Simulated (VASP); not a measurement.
VASP runs on ZnPdF6 (atoms displaced from the space group 148 structure) share one base input (PBEsol GGA, plane waves, VASP's PBE PAW potentials (set 64)) and change the settings named in each case.

### INCAR
```
GGA = PS
LMAXMIX = 4   ! l cut-off of mixed one-centre charges
ISMEAR = -1   ! Fermi-Dirac
NELM = 100   ! most electronic steps
EDIFF = 1E-6   ! SCF stop (eV)
LWAVE = .False.
ENCUT = 400   ! plane-wave cut-off (eV)
LASPH = .True.   ! aspherical one-centre terms
ALGO = Normal
SIGMA = 0.01   ! width (eV)
LREAL = .False.
ISIF = 2
SYSTEM = ZnPdF6
PREC = Accurate
LCHARG = .False.
```

### POSCAR
```
ZnPdF6
1
    2.4684900000     1.4251830000     4.5556200000
   -2.4684900000     1.4251830000     4.5556200000
    0.0000000000    -2.8503670000     4.5556200000
Zn Pd F
1 1 6
Direct
  0.5063850000   0.4722190000   0.4988690000
 -0.0022510000  -0.0100820000   0.0066510000
  0.2368720000   0.9072160000   0.6068160000
  0.7704780000   0.0696510000   0.4101530000
  0.5856350000   0.2435680000   0.9206350000
  0.3997910000   0.7868490000   0.0621290000
  0.8739390000   0.6371780000   0.2485390000
  0.1291500000   0.3934010000   0.7462070000
```

### KPOINTS
```
Automatic mesh
0
Gamma
4 4 4
0 0 0
```

POTCAR, in this order: Zn Pd F (PBE.64 set). Program: vasp_std.

```json
[
 {"change": "base run", "E(σ→0) (eV/atom)": "-4.0143", "pressure (GPa)": "-10.27", "largest force (eV/Å)": "3.791", "gap on the mesh (eV)": "1.46"},
 {"change": "GGA removed, POTCAR Zn Pd F (LDA.64 set)", "E(σ→0) (eV/atom)": "-4.4049", "pressure (GPa)": "-15.54", "largest force (eV/Å)": "3.729", "gap on the mesh (eV)": "1.41"},
 {"change": "GGA_COMPAT = .FALSE., LNONCOLLINEAR = .TRUE., LSORBIT = .TRUE., MAGMOM = 0.0 0.0 0.0 0.0 0.0 0.0 0.0 0.0 0.0 0.0 0.0 0.0 0.0 0.0 0.0 0.0 0.0 0.0 0.0 0.0 0.0 0.0 0.0 0.0, program vasp_ncl", "E(σ→0) (eV/atom)": "-4.0232", "pressure (GPa)": "(withheld)", "largest force (eV/Å)": "(withheld)", "gap on the mesh (eV)": "(withheld)"},
 {"change": "KPOINTS 6×6×6 Γ-centred mesh", "E(σ→0) (eV/atom)": "-4.0146", "pressure (GPa)": "-10.24", "largest force (eV/Å)": "3.791", "gap on the mesh (eV)": "1.46"},
 {"change": "LDAU = .TRUE., LDAUJ = 0 0 0, LDAUL = 2 -1 -1, LDAUTYPE = 2, LDAUU = 8.0 0 0", "E(σ→0) (eV/atom)": "-4.0382", "pressure (GPa)": "-14.91", "largest force (eV/Å)": "3.785", "gap on the mesh (eV)": "1.49"}
]
```

Question: Some entries are withheld; supply them.

Answer: 
- GGA_COMPAT = .FALSE., LNONCOLLINEAR = .TRUE., LSORBIT = .TRUE., MAGMOM = 0.0 0.0 0.0 0.0 0.0 0.0 0.0 0.0 0.0 0.0 0.0 0.0 0.0 0.0 0.0 0.0 0.0 0.0 0.0 0.0 0.0 0.0 0.0 0.0, program vasp_ncl, pressure (GPa): -10.26
- GGA_COMPAT = .FALSE., LNONCOLLINEAR = .TRUE., LSORBIT = .TRUE., MAGMOM = 0.0 0.0 0.0 0.0 0.0 0.0 0.0 0.0 0.0 0.0 0.0 0.0 0.0 0.0 0.0 0.0 0.0 0.0 0.0 0.0 0.0 0.0 0.0 0.0, program vasp_ncl, largest force (eV/Å): 3.790
- GGA_COMPAT = .FALSE., LNONCOLLINEAR = .TRUE., LSORBIT = .TRUE., MAGMOM = 0.0 0.0 0.0 0.0 0.0 0.0 0.0 0.0 0.0 0.0 0.0 0.0 0.0 0.0 0.0 0.0 0.0 0.0 0.0 0.0 0.0 0.0 0.0 0.0, program vasp_ncl, gap on the mesh (eV): 1.47

Energies of different potentials or functionals have different zeros.  At 400 eV the pressure can carry a Pulay error.

Left out are runs that ran out of time, are held back, or changed the cell or the kind of run, fixed moments of cells without a moment, rows past the twelfth, gaps on odd meshes, pressures of charged cells and columns that move by less than the noise.

The structure comes from a computed database's ZnPdF6 entry; how it stands against other phases isn't given here. The cell was not relaxed at this level, its atoms were moved at random.
